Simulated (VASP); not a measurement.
A convergence study with VASP on HgTe (zinc blende): a few settings are varied, all else stays as given below, so the limit is that of these other settings.

```
HgTe
1.0
    0.00000     3.23000     3.23000
    3.23000     0.00000     3.23000
    3.23000     3.23000     0.00000
Hg Te
1 1
Direct
  0.00000   0.00000   0.00000
  0.25000   0.25000   0.25000
```

All values below come from PBEsol GGA, VASP's PBE PAW potentials (set 64) (plane waves; VASP 6.6.1). The last row used: 550 eV cut-off, 14×14×14 Γ-centred mesh, second-order Methfessel-Paxton smearing of 0.40 eV, potentials Hg Te.

```tsv
setting	E (eV/atom)	pressure (GPa)	irreducible k-points
ISMEAR = -1, SIGMA = 0.01, 4×4×4 mesh	-2.1359	1.62	8
ISMEAR = -1, SIGMA = 0.1, 4×4×4 mesh	-2.1370	1.62	8
ISMEAR = 0, SIGMA = 0.01, 4×4×4 mesh	-2.1358	1.62	8
ISMEAR = 0, SIGMA = 0.2, 4×4×4 mesh	-2.1369	1.62	8
ISMEAR = 1, SIGMA = 0.05, 4×4×4 mesh	-2.1359	1.62	8
ISMEAR = 1, SIGMA = 0.2, 4×4×4 mesh	-2.1365	1.62	8
ISMEAR = 2, SIGMA = 0.05, 4×4×4 mesh	-2.1359	1.62	8
ISMEAR = 2, SIGMA = 0.2, 4×4×4 mesh	-2.1364	1.62	8
ISMEAR = -1, SIGMA = 0.01, 8×8×8 mesh	-2.1840	1.16	29
ISMEAR = -1, SIGMA = 0.2, 8×8×8 mesh	…	…	29
ISMEAR = 0, SIGMA = 0.01, 8×8×8 mesh	-2.1840	1.16	29
ISMEAR = 0, SIGMA = 0.4, 8×8×8 mesh	-2.1833	1.17	29
ISMEAR = 1, SIGMA = 0.05, 8×8×8 mesh	-2.1840	1.16	29
ISMEAR = 1, SIGMA = 0.4, 8×8×8 mesh	-2.1841	1.14	29
ISMEAR = 2, SIGMA = 0.05, 8×8×8 mesh	-2.1840	1.16	29
ISMEAR = 2, SIGMA = 0.4, 8×8×8 mesh	-2.1839	1.16	29
ISMEAR = -1, SIGMA = 0.05, 14×14×14 mesh	-2.1855	1.14	104
ISMEAR = -1, SIGMA = 0.2, 14×14×14 mesh	…	…	104
ISMEAR = 0, SIGMA = 0.1, 14×14×14 mesh	-2.1855	1.14	104
ISMEAR = 0, SIGMA = 0.4, 14×14×14 mesh	-2.1848	1.16	104
ISMEAR = 1, SIGMA = 0.1, 14×14×14 mesh	-2.1854	1.14	104
ISMEAR = 1, SIGMA = 0.4, 14×14×14 mesh	-2.1855	1.12	104
ISMEAR = 2, SIGMA = 0.1, 14×14×14 mesh	-2.1854	1.14	104
ISMEAR = 2, SIGMA = 0.4, 14×14×14 mesh	-2.1854	1.14	104
```

**Question.** Complete the blanks.

**Answer.** 
- ISMEAR = -1, SIGMA = 0.2, 14×14×14 mesh, E (eV/atom): -2.1831
- ISMEAR = -1, SIGMA = 0.2, 14×14×14 mesh, pressure (GPa): 1.19
- ISMEAR = -1, SIGMA = 0.2, 8×8×8 mesh, E (eV/atom): -2.1819
- ISMEAR = -1, SIGMA = 0.2, 8×8×8 mesh, pressure (GPa): 1.20

Left out are rungs that failed or repeat a setting and relaxations that didn't move; long series are thinned to 24 rows.

The compound is HgTe in the zinc blende structure. The cell was not relaxed at this level.
